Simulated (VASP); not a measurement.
**BaGaSiH (space group P3m1): computed properties**

All values below come from r2SCAN meta-GGA, VASP's PBE PAW potentials (set 64) (plane waves; VASP 6.6.1).

```
Item                                                                                                Result
---------------------------------------------  -----------------------------------------------------------
space group                                                                                     P3m1 (156)
cell                                           a = b = 4.2800 Å, c = 5.2521 Å, α = β = 90.00°, γ = 120.00°
volume per atom                                                                              20.83 Å³/atom
band gap (over mesh and band path)                                                                 0.75 eV
smallest direct gap (over mesh and band path)                                                      1.19 eV
band-edge character                                                                       indirect, A to M
density                                                                                         4.71 g/cm³
```

```cif
data_HBaGaSi
_chemical_formula_sum 'Ba1 Ga1 Si1 H1'
_space_group_name_H-M_alt 'P3m1'
_space_group_IT_number 156
_space_group_name_Hall 'P 3 -2"'
_cell_length_a 4.27997
_cell_length_b 4.27997
_cell_length_c 5.25205
_cell_angle_alpha 90.000
_cell_angle_beta 90.000
_cell_angle_gamma 120.000
loop_
_atom_site_label
_atom_site_type_symbol
_atom_site_symmetry_multiplicity
_atom_site_Wyckoff_symbol
_atom_site_fract_x
_atom_site_fract_y
_atom_site_fract_z
_atom_site_occupancy
Ba1 Ba 1 a 0.00000 0.00000 0.00053 1
Ga1 Ga 1 c 0.66667 0.33333 0.54248 1
Si1 Si 1 b 0.33333 0.66667 0.45877 1
H1 H 1 c 0.66667 0.33333 0.87192 1
```

Unless said otherwise, spin-orbit coupling is left out, though it shifts the bands of the heavy elements here.

The structure comes from a computed database's BaGaSiH entry (P3m1); how it stands against other phases isn't given here. It was relaxed first. Symmetry was kept, so distortions that lower it aren't found.
